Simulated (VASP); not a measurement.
# TiTeAs (C2/m) in VASP: single point with PBE

Aim: the single point of TiTeAs with PBE.

Program: VASP 6.6.1. These are calculated values, not measurements. Logs are shortened: lines on timing, memory, paths and dates and some standing lists are left out, and cuts for length are marked.

## 1. The cell of the first run

The structure is monoclinic, space group C2/m (No. 12). The conventional cell has a = 6.463 Å, b = 6.115 Å, c = 4.969 Å, α = 90.00°, β = 125.23°, γ = 90.00°. Ti (site symmetry 2/m) has 2 As at 2.48 Å and 2 Te at 2.71 Å within 3.3 Å. Within 3.6 Å of Te (site symmetry 2/m) lie 2 Ti at 2.71 Å and 4 As at 3.06 to 3.23 Å. As (site symmetry 2/m) has 2 Ti at 2.48 Å and 4 Te at 3.06 to 3.23 Å within 3.3 Å.

The cell was generated, and may not be a known phase.

## 2. Single point, PBE

Contents of INCAR:

```
SYSTEM = TiTeAs
PREC     = Accurate       ! precision mode
ENCUT    = 500            ! plane-wave cutoff, eV
EDIFF    = 1E-6           ! SCF threshold, eV
ISMEAR   = 0              ! smearing method
SIGMA    = 0.1            ! smearing width, eV
LREAL    = .FALSE.        ! projectors in reciprocal space
LASPH    = .TRUE.         ! aspherical terms in the spheres
NELM     = 120            ! most SCF steps
ALGO     = Normal         ! electronic algorithm
ISIF     = 2              ! what is computed and relaxed
LWAVE    = .FALSE.        ! write WAVECAR
LCHARG   = .FALSE.        ! write CHGCAR
GGA      = PE             ! functional
NBANDS   = 18             ! bands
GGA_COMPAT= .FALSE.
```

Contents of KPOINTS:

```
Automatic mesh
0
G
  4 4 4
  0 0 0
```

Contents of POSCAR:

```
TiTeAs
1.0
    3.2126107869     -3.0573628671     -0.3496123929
    3.2126107869      3.0573628671     -0.3496123929
   -3.1366222599      0.0000000000      4.4238983168
Ti Te As
1 1 1
Direct
    0.5000000000      0.5000000000      0.0000000000
    0.5000000000      0.5000000000      0.5000000000
    0.0000000000      0.0000000000      0.5000000000
```

Potentials or basis: VASP PAW PBE potentials, release 64 (Ti_sv, Te, As).

Started as:

```console
> cat potpaw_PBE.64/Ti_sv/POTCAR potpaw_PBE.64/Te/POTCAR potpaw_PBE.64/As/POTCAR > POTCAR
> mpirun -np 1 vasp_std > vasp.out
```

OUTCAR:

```text
SYSTEM = TiTeAs
   PREC = Accurate
   ENCUT = 500
   EDIFF = 1E-6
   ISMEAR = 0
   LREAL = .FALSE.
   LASPH = .TRUE.
   NELM = 120
   ISIF = 2
   GGA = PE

 ion  position               nearest neighbor table
   1  0.500  0.500  0.000-   3 2.48   3 2.48   2 2.71   2 2.71
   2  0.500  0.500  0.500-   1 2.71   1 2.71   3 3.06   3 3.06   3 3.23   3 3.23
   3  0.000  0.000  0.500-   1 2.48   1 2.48   2 3.06   2 3.06   2 3.23   2 3.23

  Warning from LATTYP: Got some problem with cell dimensions!
  Tried to take original basis but could not verify dimensions!
  LATTYP: Found a base centered monoclinic cell.
 ALAT       =     6.4631561619
 B/A-ratio  =     0.9460897402
 C/A-ratio  =     0.7687745437
 COS(beta)  =    -0.5768778677

  Lattice vectors:

 A1 = (  -3.2126107869,   3.0573628671,   0.3496123929)
 A2 = (  -3.2126107869,  -3.0573628671,   0.3496123929)
 A3 = (   3.2885993139,   0.0000000000,   3.7246735310)

Analysis of symmetry for initial positions (statically):
=====================================================================
 Subroutine PRICEL returns:
 Original cell was already a primitive cell.

 Routine SETGRP: Setting up the symmetry group for a
 base centered monoclinic supercell.

 Subroutine GETGRP returns: Found  4 space group operations
 (whereof  4 operations were pure point group operations)
 out of a pool of  4 trial point group operations.

The static configuration has the point symmetry C_2h.

Analysis of symmetry for dynamics (positions and initial velocities):
=====================================================================
 Subroutine PRICEL returns:
 Original cell was already a primitive cell.

 Routine SETGRP: Setting up the symmetry group for a
 base centered monoclinic supercell.

 Subroutine GETGRP returns: Found  4 space group operations
 (whereof  4 operations were pure point group operations)
 out of a pool of  4 trial point group operations.

The dynamic configuration has the point symmetry C_2h.

 Subroutine INISYM returns: Found  4 space group operations
 (whereof  4 operations are pure point group operations),
 and found     1 'primitive' translations

----------------------------------------------------------------------------------------

                                     Primitive cell

  volume of cell :      80.1987

  direct lattice vectors                    reciprocal lattice vectors
     3.212610787 -3.057362867 -0.349612393     0.168649455 -0.163539633  0.119575451
     3.212610787  3.057362867 -0.349612393     0.168649455  0.163539633  0.119575451
    -3.136622260  0.000000000  4.423898317     0.026656101  0.000000000  0.244944626

  length of vectors
     4.448658741  4.448658741  5.423031949     0.263602236  0.263602236  0.246390782

  position of ions in fractional coordinates (direct lattice)
     0.500000000  0.500000000  1.000000000
     0.500000000  0.500000000  0.500000000
     0.000000000  0.000000000  0.500000000

  ion indices of the primitive-cell ions
   primitive index   ion index
                 1           1
                 2           2
                 3           3

----------------------------------------------------------------------------------------

 KPOINTS: Automatic mesh

Automatic generation of k-mesh.
 Grid dimensions read from file:
 generate k-points for:    4    4    4

 Generating k-lattice:

  Cartesian coordinates                     Fractional coordinates (reciprocal lattice)
     0.042162364 -0.040884908  0.029893863     0.250000000 -0.000000000  0.000000000
     0.042162364  0.040884908  0.029893863    -0.000000000  0.250000000  0.000000000
     0.006664025  0.000000000  0.061236157    -0.000000000 -0.000000000  0.250000000

  Length of vectors
     0.065900559  0.065900559  0.061597696

  Shift w.r.t. Gamma in fractional coordinates (k-lattice)
     0.000000000  0.000000000  0.000000000

 Subroutine IBZKPT returns following result:
 ===========================================

 Found     24 irreducible k-points:

 Following reciprocal coordinates:
            Coordinates               Weight
  0.000000  0.000000  0.000000      1.000000
  0.250000  0.000000  0.000000      4.000000
  0.500000  0.000000  0.000000      2.000000
  0.250000  0.250000  0.000000      2.000000
  0.500000  0.250000  0.000000      4.000000
 -0.250000  0.250000  0.000000      2.000000
[... 16 lines left out ...]
 -0.250000  0.250000  0.500000      2.000000
  0.500000  0.500000  0.500000      1.000000
   k-points           NKPTS =     24   k-points in BZ     NKDIM =     24   number of bands    NBANDS=     18
   number of dos      NEDOS =    301   number of ions     NIONS =      3
   total plane-waves  NPLWV =  40960
   dimension x,y,z NGX =    32 NGY =   32 NGZ =   40
   dimension x,y,z NGXF=    64 NGYF=   64 NGZF=   80
   ions per type =               1   1   1
   NGX,Y,Z   is equivalent  to a cutoff of  11.96, 11.96, 12.26 a.u.
   NGXF,Y,Z  is equivalent  to a cutoff of  23.92, 23.92, 24.52 a.u.
 SYSTEM =  TiTeAs
   PREC   = accura    normal or accurate (medium, high low for compatibility)
   ISTART =      0    job   : 0-new  1-cont  2-samecut
   ICHARG =      2    charge: 1-file 2-atom 10-const
   ISPIN  =      1    spin polarized calculation?
   LNONCOLLINEAR =      F non collinear calculations
   LSORBIT =      F    spin-orbit coupling
   LASPH  =      T    aspherical Exc in radial PAW
   ENCUT  =  500.0 eV  36.75 Ry    6.06 a.u.   8.11  8.11  9.89*2*pi/ulx,y,z
   NELM   =    120;   NELMIN=  2; NELMDL= -5     # of ELM steps
   EDIFF  = 0.1E-05   stopping-criterion for ELM
   LREAL  =      F    real-space projection
   EDIFFG = 0.1E-04   stopping-criterion for IOM
   NSW    =      0    number of steps for IOM
   IBRION =     -1    ionic relax: 0-MD 1-quasi-New 2-CG
   NFREE  =      0    steps in history (QN), initial steepest desc. (CG)
   ISIF   =      2    stress and relaxation
   ISYM   =      2    0-nonsym 1-usesym 2-fastsym
   POTIM  = 0.5000    time-step for ionic-motion
   TEBEG  =    0.0;   TEEND  =   0.0 temperature during run
   PSTRESS=    0.0 pullay stress
   NELECT =      23.0000    total number of electrons
   NUPDOWN=      -1.0000    fix difference up-down
   EMIN   =  10.00;   EMAX   =-10.00  energy-range for DOS
   EFERMI =   0.00;   METHOD = LEGACY
   ISMEAR =     0;   SIGMA  =   0.10  broadening in eV -4-tet -1-fermi 0-gaus
   EFERMI_NEDOS =   21; number of points for ismear=-14 and -15
   IALGO  =     38    algorithm
   IMIX   =      4    mixing-type and parameters
     AMIX     =   0.40;   BMIX     =  1.00
     AMIX_MAG =   1.60;   BMIX_MAG =  1.00
  volume/ion in A,a.u.               =      26.73       180.40
  Fermi-wavevector in a.u.,A,eV,Ry     =   1.079597  2.040143 15.857998  1.165530
  Thomas-Fermi vector in A             =   2.215566
   LORBIT       =      0    0 simple, 1 ext, 2 COOP (PROOUT), +10 PAW based schemes
   GGA     = PE    functional components
   LHFCALC =     F    Hartree Fock is set to
   AEXX    =    0.0000 exact exchange contribution
   IVDW    =     0    specifies the selected vdW correction
   LEPSILON=     F    determine dielectric tensor
   LRPA    =     F    only Hartree local field effects (RPA)
 non-spin polarized calculation
 Gauss-broadening in eV      SIGMA  =   0.10
  energy-cutoff  :      500.00
  volume of cell :       80.20
 maximum number of plane-waves:      2048
   NGX = 17   NGY = 17   NGZ = 19

 number of electron      22.9999995 magnetization

 Free energy of the ion-electron system (eV)
  ---------------------------------------------------
  ext. energy  EPLUGINS =         0.00000000
  ---------------------------------------------------
  free energy    TOTEN  =       -15.22805881 eV

  energy without entropy =      -15.21154728  energy(sigma->0) =      -15.21980304

 E-fermi :   5.6416     XC(G=0):  -9.4498

 val. band max:        5.6318711617   @ k =   0.2500   0.2500   0.5000
 cond. band min:       5.6527392763   @ k =   0.2500   0.2500   0.2500
 fundamental gap:      0.0208681146
 Fermi energy:         5.6415842588

 k-point     1 :       0.0000    0.0000    0.0000
  band No.  band energies     occupation
      1     -51.9071      2.00000
      2     -28.3466      2.00000
      3     -28.1841      2.00000
      4     -28.0610      2.00000
      5      -7.3137      2.00000
      6      -3.4862      2.00000
[... 10 lines left out ...]
     17       8.1817      0.00000
     18       8.7270      0.00000

 k-point     2 :       0.2500    0.0000    0.0000
  band No.  band energies     occupation
      1     -51.9071      2.00000
      2     -28.3471      2.00000
      3     -28.1845      2.00000
      4     -28.0611      2.00000
      5      -6.8723      2.00000
      6      -4.0812      2.00000
[... 10 lines left out ...]
     17       7.3475      0.00000
     18       9.9625      0.00000

 k-point     3 :       0.5000    0.0000    0.0000
  band No.  band energies     occupation
      1     -51.9072      2.00000
      2     -28.3477      2.00000
      3     -28.1850      2.00000
      4     -28.0612      2.00000
      5      -6.0852      2.00000
      6      -5.0110      2.00000
[... 10 lines left out ...]
     17       7.7849      0.00000
     18      10.8462      0.00000

 k-point     4 :       0.2500    0.2500    0.0000
  band No.  band energies     occupation
      1     -51.9072      2.00000
      2     -28.3476      2.00000
      3     -28.1850      2.00000
      4     -28.0612      2.00000
      5      -6.4751      2.00000
      6      -4.1534      2.00000
[... 375 lines left out ...]
      4     -28.0606      2.00000
      5      -5.8714      2.00000
      6      -4.9262      2.00000
[... 10 lines left out ...]
     17       9.1353      0.00000
     18       9.4463      0.00000

 k-point    23 :      -0.2500    0.2500    0.5000
  band No.  band energies     occupation
      1     -51.9073      2.00000
      2     -28.3475      2.00000
      3     -28.1839      2.00000
      4     -28.0608      2.00000
      5      -6.0637      2.00000
      6      -4.5808      2.00000
[... 10 lines left out ...]
     17      10.0776      0.00000
     18      10.9844      0.00000

 k-point    24 :       0.5000    0.5000    0.5000
  band No.  band energies     occupation
      1     -51.9073      2.00000
      2     -28.3485      2.00000
      3     -28.1851      2.00000
      4     -28.0602      2.00000
      5      -5.7341      2.00000
      6      -4.4391      2.00000
[... 10 lines left out ...]
     17       9.7690      0.00000
     18      10.0043      0.00000

------------------------ aborting loop because EDIFF is reached ----------------------------------------

  FORCE on cell =-STRESS in cart. coord.  units (eV):
  Direction    XX          YY          ZZ          XY          YZ          ZX
  --------------------------------------------------------------------------------------
  -------------------------------------------------------------------------------------
  Total        0.0404630     -0.0683045      0.0186810      0.0000000      0.0000000      0.0073611
  in kB        0.8083539     -1.3645593      0.3732007      0.0000000      0.0000000      0.1470578
  external PRESSURE =      -0.0610016 kB  Pullay stress =       0.0000000 kB

 VOLUME and BASIS-vectors are now :
 -----------------------------------------------------------------------------
  energy-cutoff  :      500.00
  volume of cell :       80.20
      direct lattice vectors                 reciprocal lattice vectors
     3.212610787 -3.057362867 -0.349612393     0.168649455 -0.163539633  0.119575451
     3.212610787  3.057362867 -0.349612393     0.168649455  0.163539633  0.119575451
    -3.136622260  0.000000000  4.423898317     0.026656101  0.000000000  0.244944626

 POSITION                                       TOTAL-FORCE (eV/Angst)
 -----------------------------------------------------------------------------------
      3.21261      0.00000     -0.34961         0.000000     -0.000000     -0.000000
      1.64430      0.00000      1.86234        -0.000000      0.000000      0.000000
     -1.56831      0.00000      2.21195        -0.000000      0.000000     -0.000000
 -----------------------------------------------------------------------------------
    total drift:                               -0.000000     -0.000000     -0.000000

  FREE ENERGIE OF THE ION-ELECTRON SYSTEM (eV)
  ---------------------------------------------------
  free  energy   TOTEN  =       -15.2280588092 eV

  energy  without entropy=      -15.2115472791  energy(sigma->0) =      -15.21980304
```

It took 51 s on 1 thread of Intel Xeon (Emerald Rapids), shared host; peak memory 0.21 GiB.

What came out:

```yaml
Free_energy: -15.2281 eV
Pressure: 0.0 GPa
Band_gap_on_the_k_mesh: zero (an odd number of electrons rules out a gap without spin polarisation)
```

Stress tensor (GPa, compression positive):
```
 0.08  0.00  0.01
 0.00 -0.14  0.00
 0.01  0.00  0.04
```

Levels at points of the mesh, in eV from the Fermi level:
```tsv
k point	band 8	band 9	band 10	band 11	band 12	band 13	band 14	band 15
(0.00, 0.00, 0.00)	-3.27	-2.18	-1.14	-0.60	-0.48	-0.28	0.28	1.26
(0.50, 0.00, 0.00)	-3.12	-2.34	-2.25	-1.97	-1.70	0.12	0.62	1.30
(0.50, 0.50, 0.00)	-4.98	-3.32	-0.32	-0.19	0.07	0.62	0.80	1.02
(0.00, 0.00, 0.50)	-4.26	-4.07	-2.60	-0.08	0.39	0.99	1.27	1.91
(0.50, 0.00, 0.50)	-2.53	-2.42	-2.00	-1.28	-1.08	0.21	0.68	1.10
(0.50, 0.50, 0.50)	-5.28	-3.54	-3.08	0.40	0.73	1.19	1.32	1.42
```

Caveat: the k points lie up to 0.39 Å⁻¹ apart, too coarse for converged energies and pressures of a metal; spin-orbit coupling is left out, which moves the levels of the heavy elements; an odd number of electrons without spin polarisation forces a metal; a magnetic or distorted state may lie lower.

The gap in the log of VASP goes by the Fermi energy; the results here count the filled bands.